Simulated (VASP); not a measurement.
Method: PBEsol GGA, VASP's PBE PAW potentials (set 64) (plane waves; VASP 6.6.1).

The input files of a VASP run:

POSCAR:
```
ZrSi
1
    1.8851240000    -4.9721080000     0.0000000000
    1.8851240000     4.9721080000     0.0000000000
    0.0000000000     0.0000000000     3.7557130000
Zr Si
2 2
Direct
  0.6451500000   0.3548500000   0.2500000000
  0.3548500000   0.6451500000   0.7500000000
  0.9218500000   0.0781500000   0.2500000000
  0.0781500000   0.9218500000   0.7500000000
```

### KPOINTS
```
Automatic mesh
0
Gamma
8 8 7
0 0 0
```

**INCAR**
```
ISIF  =  2
LMAXMIX  =  4
SYSTEM  =  ZrSi
LREAL  =  .FALSE.   ! projection in real space or not
NELM  =  100
ALGO  =  Normal   ! blocked Davidson
EDIFF  =  1E-6   ! SCF stop (eV)
ENCUT  =  300
LWAVE  =  .FALSE.
SIGMA  =  0.272   ! width (eV)
ISMEAR  =  0   ! Gaussian
GGA  =  PS
LCHARG  =  .FALSE.
LASPH  =  .TRUE.
PREC  =  Accurate
```

POTCAR, in this order: Zr_sv Si (PBE.64 set). Program: vasp_std.

What VASP printed:

**OUTCAR**
```
 ion  position               nearest neighbor table
   1  0.645  0.355  0.250-   4 2.74   4 2.74   4 2.74   4 2.74   3 2.75   3 2.91   3 2.91   2 3.38
                             2 3.38   2 3.38   2 3.38   2 3.44   2 3.44
   2  0.355  0.645  0.750-   3 2.74   3 2.74   3 2.74   3 2.74   4 2.75   4 2.91   4 2.91   1 3.38
                             1 3.38   1 3.38   1 3.38   1 3.44   1 3.44
   3  0.922  0.078  0.250-   4 2.44   4 2.44   2 2.74   2 2.74   2 2.74   2 2.74   1 2.75   1 2.91
                             1 2.91
   4  0.078  0.922  0.750-   3 2.44   3 2.44   1 2.74   1 2.74   1 2.74   1 2.74   2 2.75   2 2.91
                             2 2.91
  LATTYP: Found a base centered orthorhombic cell.
 ALAT       =     3.7702480000
 B/A-ratio  =     2.6375495723
 C/A-ratio  =     0.9961448159
 Subroutine PRICEL returns:
 Original cell was already a primitive cell.
 Subroutine GETGRP returns: Found  8 space group operations
The static configuration has the point symmetry C_2h.
 The point group associated with its full space group is D_2h.
The dynamic configuration has the point symmetry C_2h.
 Subroutine INISYM returns: Found  8 space group operations
 Subroutine IBZKPT returns following result:
 Found     84 irreducible k-points:

 Following reciprocal coordinates:
            Coordinates               Weight
...
```

File OSZICAR:
```
       N       E                     dE             d eps       ncg     rms          rms(c)
DAV:   1     0.164421264381E+03    0.16442E+03   -0.12268E+04  3440   0.101E+03
DAV:   2    -0.206093061672E+02   -0.18503E+03   -0.17990E+03  4180   0.309E+02
DAV:   3    -0.351051851692E+02   -0.14496E+02   -0.14220E+02  5900   0.611E+01
DAV:   4    -0.356169437683E+02   -0.51176E+00   -0.50990E+00  4384   0.120E+01
DAV:   5    -0.356325212360E+02   -0.15577E-01   -0.15572E-01  5032   0.181E+00    0.219E+01
DAV:   6    -0.338794712121E+02    0.17531E+01   -0.58474E+00  3856   0.137E+01    0.869E+00
DAV:   7    -0.337784490024E+02    0.10102E+00   -0.97054E-01  5360   0.528E+00    0.247E+00
DAV:   8    -0.337640631772E+02    0.14386E-01   -0.63116E-02  4636   0.155E+00    0.724E-01
DAV:   9    -0.337630616908E+02    0.10015E-02   -0.32769E-03  4924   0.446E-01    0.172E-01
DAV:  10    -0.337630677472E+02   -0.60563E-05   -0.43160E-04  5044   0.177E-01    0.413E-02
DAV:  11    -0.337630636972E+02    0.40500E-05   -0.65114E-05  4016   0.434E-02    0.174E-02
DAV:  12    -0.337630603470E+02    0.33502E-05   -0.10389E-05  4024   0.253E-02    0.499E-03
DAV:  13    -0.337630605943E+02   -0.24727E-06   -0.68128E-07  2548   0.645E-03
   1 F= -.33763061E+02 E0= -.33742522E+02  d E =-.410769E-01
```

**OUTCAR**
```
------------------------ aborting loop because EDIFF is reached ----------------------------------------
  FORCE on cell =-STRESS in cart. coord.  units (eV):
  Direction    XX          YY          ZZ          XY          YZ          ZX
  --------------------------------------------------------------------------------------
  Total       -1.5020336     -1.4409298     -1.2559341      0.0000000     -0.0000000      0.0000000
  in kB      -34.1812038    -32.7906891    -28.5808113      0.0000000     -0.0000000      0.0000000
  external PRESSURE =     -31.8509014 kB  Pullay stress =       0.0000000 kB
  volume of cell :       70.40
      direct lattice vectors                 reciprocal lattice vectors
     1.885124000 -4.972108000  0.000000000     0.265234542 -0.100560969  0.000000000
     1.885124000  4.972108000  0.000000000     0.265234542  0.100560969  0.000000000
     0.000000000  0.000000000  3.755713000     0.000000000  0.000000000  0.266261027
  FREE ENERGIE OF THE ION-ELECTRON SYSTEM (eV)
  ---------------------------------------------------
  free  energy   TOTEN  =       -33.7630605943 eV

  energy  without entropy=      -33.7219836694  energy(sigma->0) =      -33.74252213
```
(Selected blocks of OUTCAR.)

At this cut-off the stress carries a Pulay error, which pulls relaxed volumes low.

The structure comes from a computed database's ZrSi entry (Cmcm); how it stands against other phases isn't given here. The cell was not relaxed at this level.
